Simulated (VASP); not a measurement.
MgSn (space group Pm-3m): computed properties

Method: PBEsol GGA, VASP's PBE PAW potentials (set 64) (plane waves; VASP 6.6.1).

```
Property                                                               Value
----------------------------------  ----------------------------------------
space group                                                      Pm-3m (221)
cell                                a = b = c = 3.6102 Å, α = β = γ = 90.00°
volume per atom                                                23.53 Å³/atom
band gap (over mesh and band path)  none (metal, semimetal or under 0.01 eV)
band gap with spin-orbit coupling                            none (metallic)
density                                                           5.05 g/cm³
optical Γ-point spectrum                                       165 (×3) cm⁻¹
C11                                                                 21.0 GPa
C12                                                                 61.3 GPa
C44                                                                  4.6 GPa
```

Space group Pm-3m (No. 221); a = b = c = 3.610 Å, α = β = γ = 90.00°

```csv
atom,site,symmetry,x,y,z
Mg,1a,m-3m,0.0000,0.0000,0.0000
Sn,1b,m-3m,0.5000,0.5000,0.5000
```

Finite-difference elastic constants of metals are sensitive to mesh and smearing; shear constants can be off by tens of GPa. Unless said otherwise, spin-orbit coupling is left out, though it shifts the bands of the heavy elements here.

The structure comes from a computed database's MgSn entry (Pm-3m); how it stands against other phases isn't given here. It was relaxed first. Symmetry was kept, so distortions that lower it aren't found. The computed C11 is below C12, which breaks the Born stability criterion: with these constants the cubic cell is mechanically unstable against a tetragonal shear, and is held only by its symmetry.
